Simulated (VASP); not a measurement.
## Ta2Ge with PBEsol: from relaxation to properties

What structure does Ta2Ge take at this level, and what are its properties? The steps: rough relaxation of the start cell, relaxing cell and atoms (PBEsol), single point with fields (PBEsol), band structure (PBEsol), total and projected DOS (PBEsol), bands along the symmetry lines (PBEsol + SOC), volume scan with PBEsol and fit for PBEsol. The cell is generated by rule, not measured, and may not be a known phase.

Method: PBEsol; plane waves and PAW (Ta_pv, Ge_d), in the first sound run; inputs show where later runs differ, in VASP 6.6.1.

### Step 1. Set-up

Before any relaxation, the start is as follows. Symmetry: P4/mmm, No. 123, tetragonal system. Conventional cell: a = 3.104 Å, b = 3.104 Å, c = 5.592 Å, α = 90.00°, β = 90.00°, γ = 90.00°. Ta has 1 Ge at 1.73 Å nearest. Nearest to Ge lie 2 Ta at 1.73 Å. Farther neighbours are not listed.

### Step 2. Rough relaxation of the start cell

The start is only an estimate, so a cheap relaxation brings it near a minimum before any careful run. PBEsol restores the gradient expansion of exchange and is tuned for the cells of solids.

Input file INCAR:

```
SYSTEM = Ta2Ge
PREC = Normal
ENCUT = 410
EDIFF = 1E-05
NELM = 60
ISMEAR = -1
SIGMA = 0.05
LREAL = .FALSE.
ALGO = Fast
GGA = PS
NBANDS = 24
LORBIT = 11
LWAVE = .FALSE.
LCHARG = .FALSE.
IBRION = 2
NSW = 40
ISIF = 3
EDIFFG = -0.04
```

Input file POSCAR:

```
Ta2Ge
1.0
    3.1037202100      0.0000000000      0.0000000000
    0.0000000000      3.1037202100      0.0000000000
    0.0000000000      0.0000000000      5.5915668000
Ta Ge
2 1
Direct
    0.5000000000      0.5000000000      0.1899356300
    0.5000000000      0.5000000000      0.8100643700
    0.5000000000      0.5000000000      0.5000000000
```

Input file KPOINTS:

```
Automatic mesh
0
Gamma
5 5 3
0 0 0
```

Potentials, in the order of the species: Ta_pv and Ge_d (PBE family, release 64).

Run with:

```
$ mpirun -np 1 vasp_std
```

The log of the run:

```text
[banner, memory and clock lines left out]
running    1 mpi-ranks, on    1 nodes
[...]
|                                                                             |
|               ----> ADVICE to this user running VASP <----                  |
|                                                                             |
|     You enforced a specific xc type in the INCAR file but a different       |
|     [... a line on the potential file left out ...]
|     I HOPE YOU KNOW WHAT YOU ARE DOING!                                     |
|                                                                             |

 LDA part: xc-table for (Slater+PW92), standard interpolation
 POSCAR, INCAR and KPOINTS ok, starting setup
[...]
entering main loop
       N       E                     dE             d eps       ncg     rms          rms(c)
DAV:   1     0.322797318957E+03    0.32280E+03   -0.18121E+04   688   0.278E+03
DAV:   2     0.206554244124E+02   -0.30214E+03   -0.29161E+03   648   0.624E+02
DAV:   3    -0.745782393256E+01   -0.28113E+02   -0.27591E+02   688   0.133E+02
DAV:   4    -0.835116086361E+01   -0.89334E+00   -0.89199E+00   664   0.264E+01
[...]
RMM:  11    -0.693310235929E+01    0.63969E-04   -0.17703E-03   678   0.274E-01    0.141E-01
RMM:  12    -0.693315177886E+01   -0.49420E-04   -0.53031E-04   634   0.108E-01    0.108E-01
RMM:  13    -0.693316110543E+01   -0.93266E-05   -0.99081E-05   512   0.470E-02
   1 F= -.69331611E+01 E0= -.69184133E+01  d E =-.693316E+01
[...]
DAV:   1    -0.168814887077E+04   -0.16812E+04   -0.16878E+04   704   0.147E+03BRMIX: very serious problems
[...]
|     The electronic self-consistency was not achieved in the given           |
[... from here on, the cycles between the ionic steps are left out ...]
   2 F= 0.40101012E+04 E0= 0.40101067E+04  d E =0.401703E+04
[...]
DAV:   1     0.681675731901E+05    0.64157E+05   -0.53508E+04   920   0.244E+03BRMIX: very serious problems
[...]
|     The electronic self-consistency was not achieved in the given           |
   4 F= 0.66778406E+04 E0= 0.66778433E+04  d E =0.668477E+04
[...]
WARNING in EDDRMM: call to ZHEGV failed, returncode =   8  4     18
   7 F= 0.62554729E+04 E0= 0.62554758E+04  d E =-.329248E+03
  10 F= 0.25973677E+04 E0= 0.25973726E+04  d E =-.398735E+04
  13 F= 0.15158129E+03 E0= 0.15159474E+03  d E =-.643314E+04
  16 F= -.15387826E+02 E0= -.15383017E+02  d E =-.660011E+04
  19 F= -.17133982E+02 E0= -.17117882E+02  d E =-.660185E+04
  22 F= -.17239657E+02 E0= -.17223628E+02  d E =-.105675E+00
  25 F= -.18084139E+02 E0= -.18068633E+02  d E =-.950157E+00
  28 F= -.22610723E+02 E0= -.22591453E+02  d E =-.547674E+01
[...]
WARNING in EDDRMM: call to ZHEGV failed, returncode =   8  4     17
  31 F= -.25864693E+02 E0= -.25846411E+02  d E =-.873071E+01
  34 F= -.26391878E+02 E0= -.26376467E+02  d E =-.521066E+00
  37 F= -.27176956E+02 E0= -.27167702E+02  d E =-.130614E+01
  39 F= -.27181519E+02 E0= -.27172383E+02  d E =-.131071E+01
  40 F= -.27188052E+02 E0= -.27179048E+02  d E =-.653368E-02
 trial-energy change:   -0.006534  1 .order   -0.006495   -0.007893   -0.005097
 step:   0.4679(harm=  0.4679)  dis= 0.00940  next Energy=   -27.192660 (dE=-0.111E-01)
```

It took 2.4 min on 1 MPI rank of Intel Xeon 6975P-C (Granite Rapids), shared host; peak memory 0.13 GiB.

The logs omit lines about the potential files and the build; timing stands in the text.

Parts of OUTCAR (step 2):

```text
 k-point     1 :       0.0000    0.0000    0.0000
  band No.  band energies     occupation
    ...
     14      -0.4603      2.00000
     15       2.4510      2.00000
     16       2.7331      2.00000
     17       3.2998      2.00000
     18       3.4888      2.00000
     19       7.7307      0.00000
     20       7.7307      0.00000
     21       9.1300      0.00000
     22       9.9379      0.00000
     23       9.9380      0.00000
    ...

  Total       -0.0789460     -0.0789460     -0.6508991      0.0000000      0.0000000      0.0000000
  in kB       -2.1465949     -2.1465949    -17.6983941      0.0000000      0.0000000      0.0000000
  external PRESSURE =      -7.3305280 kB  Pullay stress =       0.0000000 kB

 POSITION                                       TOTAL-FORCE (eV/Angst)
 -----------------------------------------------------------------------------------
      1.37286      1.37286      1.33532         0.000000     -0.000000      0.412199
      1.37286      1.37286      6.48051        -0.000000      0.000000     -0.412199
      1.37286      1.37286      3.90792         0.000000      0.000000      0.000000
 -----------------------------------------------------------------------------------
    total drift:                                0.000000      0.000000      0.000000

  FREE ENERGIE OF THE ION-ELECTRON SYSTEM (eV)
  ---------------------------------------------------
  free  energy   TOTEN  =       -27.1880522638 eV

  energy  without entropy=      -27.1700445807  energy(sigma->0) =      -27.17904842

[... 19 further parts left out ...]
[key lines of the parts left out:]
E-fermi :   5.2253
```

The relaxation used up its NSW steps before forces and stress met EDIFFG.

The next step goes on from the cell that it reached.

### Step 3. Relaxing cell and atoms (PBEsol)

Properties are meant for the cell that this level of theory prefers, so cell and atoms are relaxed first (ISIF = 3) until forces and stress are small; EDIFFG sets the threshold.

Input file INCAR:

```
SYSTEM = Ta2Ge
PREC = Accurate
ENCUT = 410
EDIFF = 1E-06
NELM = 100
ISMEAR = -1
SIGMA = 0.05
LREAL = .FALSE.
ALGO = Normal
GGA = PS
NBANDS = 24
LORBIT = 11
LWAVE = .FALSE.
LCHARG = .FALSE.
IBRION = 2
NSW = 60
ISIF = 3
EDIFFG = -0.01
```

Input file POSCAR:

```
Ta2Ge
1.0
    2.7457287624      0.0000000000      0.0000000000
    0.0000000000      2.7457287624      0.0000000000
    0.0000000000      0.0000000000      7.8158303364
Ta Ge
2 1
Direct
    0.5000000000      0.5000000000      0.1708479845
    0.5000000000      0.5000000000      0.8291520155
    0.5000000000      0.5000000000      0.5000000000
```

Input file KPOINTS:

```
Automatic mesh
0
Gamma
10 10 4
0 0 0
```

Run with:

```
$ mpirun -np 1 vasp_std
```

The log of the run:

```text
[banner, memory and clock lines left out]
running    1 mpi-ranks, on    1 nodes
 distrk:  each k-point on    1 cores,    1 groups
 distr:  one band on    1 cores,    1 groups

 POSCAR found type information on POSCAR TaGe
 POSCAR found :  2 types and       3 ions
 [... a notice as in an earlier step ...]

 LDA part: xc-table for (Slater+PW92), standard interpolation
 POSCAR, INCAR and KPOINTS ok, starting setup
 FFT: planning ... GRIDC
 FFT: planning ... GRID_SOFT
 FFT: planning ... GRID
 WAVECAR not read
 entering main loop
       N       E                     dE             d eps       ncg     rms          rms(c)
DAV:   1     0.278627310591E+03    0.27863E+03   -0.17540E+04  3504   0.262E+03
DAV:   2    -0.290119173177E+01   -0.28153E+03   -0.27423E+03  3264   0.583E+02
DAV:   3    -0.277412836596E+02   -0.24840E+02   -0.24456E+02  3744   0.122E+02
DAV:   4    -0.284554937329E+02   -0.71421E+00   -0.71021E+00  3528   0.214E+01
DAV:   5    -0.284737923006E+02   -0.18299E-01   -0.18294E-01  3968   0.352E+00    0.174E+01
DAV:   6    -0.278083442629E+02    0.66545E+00   -0.97967E-01  3544   0.683E+00    0.855E+00
DAV:   7    -0.276289188783E+02    0.17943E+00   -0.57347E-01  3400   0.577E+00    0.781E-01
DAV:   8    -0.276256125131E+02    0.33064E-02   -0.39060E-02  3680   0.131E+00    0.372E-01
DAV:   9    -0.276243062157E+02    0.13063E-02   -0.40735E-03  3584   0.523E-01    0.131E-01
DAV:  10    -0.276242325623E+02    0.73653E-04   -0.59388E-04  3640   0.186E-01    0.371E-02
DAV:  11    -0.276242333185E+02   -0.75616E-06   -0.39834E-05  3960   0.591E-02    0.174E-02
DAV:  12    -0.276242325432E+02    0.77526E-06   -0.28675E-06  2944   0.171E-02
   1 F= -.27624233E+02 E0= -.27616341E+02  d E =-.276242E+02
 curvature:   0.00 expect dE= 0.000E+00 dE for cont linesearch  0.000E+00
 trial: gam= 0.00000 g(F)=  0.480E-02 g(S)=  0.612E-01 ort = 0.000E+00 (trialstep = 0.100E+01)
 search vector abs. value=  0.660E-01
 bond charge predicted
       N       E                     dE             d eps       ncg     rms          rms(c)
DAV:   1    -0.280812891033E+02   -0.45706E+00   -0.13231E+01  3024   0.287E+01    0.359E+00
DAV:   2    -0.277252765964E+02    0.35601E+00   -0.69446E-01  3656   0.742E+00    0.180E+00
DAV:   3    -0.276214630039E+02    0.10381E+00   -0.21850E-01  3776   0.298E+00    0.566E-01
DAV:   4    -0.276199764819E+02    0.14865E-02   -0.21501E-02  3600   0.794E-01    0.417E-01
DAV:   5    -0.276195425973E+02    0.43388E-03   -0.19251E-03  3944   0.323E-01    0.243E-01
DAV:   6    -0.276193657766E+02    0.17682E-03   -0.48338E-04  4520   0.179E-01    0.198E-02
DAV:   7    -0.276193626406E+02    0.31360E-05   -0.41254E-05  3752   0.611E-02    0.114E-02
DAV:   8    -0.276193625746E+02    0.65983E-07   -0.26609E-06  2872   0.139E-02
   2 F= -.27619363E+02 E0= -.27611404E+02  d E =0.486997E-02
[...]
3 F= -.27639691E+02 E0= -.27632205E+02  d E =-.154581E-01
[...]
4 F= -.27639687E+02 E0= -.27632200E+02  d E =-.154546E-01
[...]
5 F= -.27639854E+02 E0= -.27632276E+02  d E =-.167357E-03
[...]
6 F= -.27640074E+02 E0= -.27632538E+02  d E =-.387039E-03
[...]
7 F= -.27640070E+02 E0= -.27632538E+02  d E =-.383240E-03
[...]
8 F= -.27640073E+02 E0= -.27632539E+02  d E =-.386166E-03
 curvature:  -0.02 expect dE=-0.849E-05 dE for cont linesearch -0.223E-07
 trial: gam= 0.26638 g(F)=  0.210E-03 g(S)=  0.177E-03 ort =-0.409E-04 (trialstep = 0.810E+00)
 search vector abs. value=  0.482E-03
 bond charge predicted
       N       E                     dE             d eps       ncg     rms          rms(c)
DAV:   1    -0.276400665202E+02    0.69224E-05   -0.60409E-02  3112   0.208E+00    0.129E-01
DAV:   2    -0.276402611191E+02   -0.19460E-03   -0.46947E-03  3040   0.561E-01    0.485E-02
DAV:   3    -0.276402165838E+02    0.44535E-04   -0.20522E-04  3976   0.147E-01    0.164E-02
DAV:   4    -0.276402108179E+02    0.57658E-05   -0.15227E-05  3584   0.227E-02    0.985E-03
DAV:   5    -0.276402088713E+02    0.19466E-05   -0.15758E-06  2720   0.902E-03    0.558E-03
DAV:   6    -0.276402080922E+02    0.77916E-06   -0.74391E-07  1728   0.809E-03
   9 F= -.27640208E+02 E0= -.27632619E+02  d E =-.134797E-03
 trial-energy change:   -0.000135  1 .order   -0.000145   -0.000305    0.000015
 step:   0.7643(harm=  0.7727)  dis= 0.00252  next Energy=   -27.640209 (dE=-0.135E-03)
 reached required accuracy - stopping structural energy minimisation
```

Wall time 3.5 min (1 MPI rank); peak memory 0.19 GiB.

Parts of OUTCAR (step 3):

```text
  LATTYP: Found a simple tetragonal cell.
 ALAT       =     2.7457287624
 C/A-ratio  =     2.8465413057

The static configuration has the point symmetry D_4h.

 Found     63 irreducible k-points:

   k-points           NKPTS =     63   k-points in BZ     NKDIM =     63   number of bands    NBANDS=     24

   dimension x,y,z NGX =    18 NGY =   18 NGZ =   54
   dimension x,y,z NGXF=    36 NGYF=   36 NGZF=  108

   ENCUT  =  410.0 eV  30.13 Ry    5.49 a.u.   4.53  4.53 12.90*2*pi/ulx,y,z

   NELECT =      36.0000    total number of electrons

 E-fermi :   5.2476

 k-point     1 :       0.0000    0.0000    0.0000
  band No.  band energies     occupation
    ...
     14      -0.4985      2.00000
     15       2.3815      2.00000
     16       2.6937      2.00000
     17       3.1978      2.00000
     18       3.4954      2.00000
     19       7.9946      0.00000
     20       7.9946      0.00000
     21       9.0780      0.00000
     22      10.0258      0.00000
     23      10.0258      0.00000
    ...

 k-point     2 :       0.1000    0.0000    0.0000
  band No.  band energies     occupation
    ...
     14      -0.2290      2.00000
     15       2.5908      2.00000
     16       2.9416      2.00000
     17       3.4982      2.00000
     18       3.5598      2.00000
     19       6.8523      0.00000
     20       8.0672      0.00000
     21       9.3599      0.00000
     22       9.7119      0.00000
     23      10.0721      0.00000
    ...

  Total       -0.0003042     -0.0003042      0.0161786      0.0000000      0.0000000      0.0000000
  in kB       -0.0083386     -0.0083386      0.4434634      0.0000000      0.0000000      0.0000000
  external PRESSURE =       0.1422620 kB  Pullay stress =       0.0000000 kB

  energy-cutoff  :      410.00
  volume of cell :       58.45
      direct lattice vectors                 reciprocal lattice vectors
     2.723627516  0.000000000  0.000000000     0.367157401 -0.000000000 -0.000000000
    -0.000000000  2.723627516 -0.000000000    -0.000000000  0.367157401  0.000000000
     0.000000000 -0.000000000  7.879490895    -0.000000000  0.000000000  0.126911753

 POSITION                                       TOTAL-FORCE (eV/Angst)
 -----------------------------------------------------------------------------------
      1.36181      1.36181      1.35584        -0.000000      0.000000     -0.003216
      1.36181      1.36181      6.52365         0.000000     -0.000000      0.003216
      1.36181      1.36181      3.93975        -0.000000     -0.000000      0.000000
 -----------------------------------------------------------------------------------
    total drift:                                0.000000      0.000000      0.000000

  FREE ENERGIE OF THE ION-ELECTRON SYSTEM (eV)
  ---------------------------------------------------
  free  energy   TOTEN  =       -27.6402080922 eV

  energy  without entropy=      -27.6250292800  energy(sigma->0) =      -27.63261869

 reached required accuracy - stopping structural energy minimisation

 total charge
# of ion       s       p       d       tot
------------------------------------------
    1        0.404   6.111   2.471   8.986
    2        0.404   6.111   2.471   8.986
    3        1.197   1.139  10.037  12.373
--------------------------------------------------
tot          2.005  13.360  14.979  30.344

[... 1 part as in an earlier step ...]

[... 7 further parts left out ...]
```

CONTCAR:

```
Ta2Ge
   1.00000000000000
     2.7236275156043788    0.0000000000000000    0.0000000000000000
    -0.0000000000000000    2.7236275156043788   -0.0000000000000000
     0.0000000000000000   -0.0000000000000000    7.8794908950405613
  Ta              Ge
     2     1
Direct
     0.5000000000000000    0.5000000000000000    0.1720717401010341
     0.5000000000000000    0.5000000000000000    0.8279282598989660
     0.5000000000000000    0.5000000000000000    0.5000000000000000
```

The k-mesh is coarse for a metal. The PAW data sets were made with PBE, which is usual practice but a small mismatch for other functionals. The run keeps the 16 symmetry operations of its start, so it cannot find a distortion of lower symmetry.

The steps of the relaxation:

| step | energy less that of the first step (eV) | largest force (eV/Å) | pressure (GPa) | volume (Å³) |
| --- | --- | --- | --- | --- |
| 1 | 0.0000 | 0.2230 | -0.69 | 58.92 |
| 2 | 0.0049 | 0.0393 | 0.53 | 58.17 |
| 3 | -0.0155 | 0.0773 | -0.20 | 58.58 |
| 4 | -0.0155 | 0.0802 | -0.38 | 58.59 |
| 5 | -0.0156 | 0.0180 | 0.54 | 58.24 |
| 6 | -0.0158 | 0.0454 | 0.21 | 58.39 |
| 7 | -0.0158 | 0.0488 | 0.03 | 58.41 |
| 8 | -0.0158 | 0.0467 | 0.17 | 58.40 |
| 9 | -0.0160 | 0.0032 | 0.01 | 58.45 |

| conventional cell, symmetrised | before | after | change |
| --- | --- | --- | --- |
| a (Å) | 2.746 | 2.724 | -0.8 % |
| b (Å) | 2.746 | 2.724 | -0.8 % |
| c (Å) | 7.816 | 7.879 | +0.8 % |
| volume (Å³/atom) | 19.64 | 19.48 | -0.8 % |

The relaxed structure:

```xyz
3
Lattice="2.7236 0.0000 0.0000 0.0000 2.7236 0.0000 0.0000 0.0000 7.8795" Properties=species:S:1:pos:R:3 pbc="T T T"
Ta    1.3618    1.3618    1.3558
Ta    1.3618    1.3618    6.5237
Ge    1.3618    1.3618    3.9397
```

Numbers from this step:

| Quantity | Value |
| --- | --- |
| electrons | 36 |
| bands | 24 |
| irreducible k-points | 63 |
| symmetry operations | 16 |
| free energy (TOTEN) | -27.64 eV |
| energy at zero smearing | -27.63 eV |
| Fermi energy | 5.248 eV |
| pressure | 0.01423 GPa |
| metallic | yes |
| SCF cycles over all ionic steps | 58 |

It ends with a largest force of 0.003 eV/Å and a pressure of 0.01 GPa.

[end of part 1 of 5]

[Lines on the potential files, build, host, timing and source positions are cut from VASP's logs without a mark.]

[Logs are printed without paths, hosts, clocks, repeated set-up lines and the standing remarks that a program may print on its own settings, such as how far it seeks lower states.]

[Hosts, paths, dates, database ids (printed as entryN), source tags and the programs' standing remarks are cut or masked in the printed files.]

[A measured line is paired with the nearest computed mode of its activity, which favours agreement.]

[In band tables of VASP the shares of atoms and orbitals are scaled to a sum of 1 inside the atoms' spheres.]
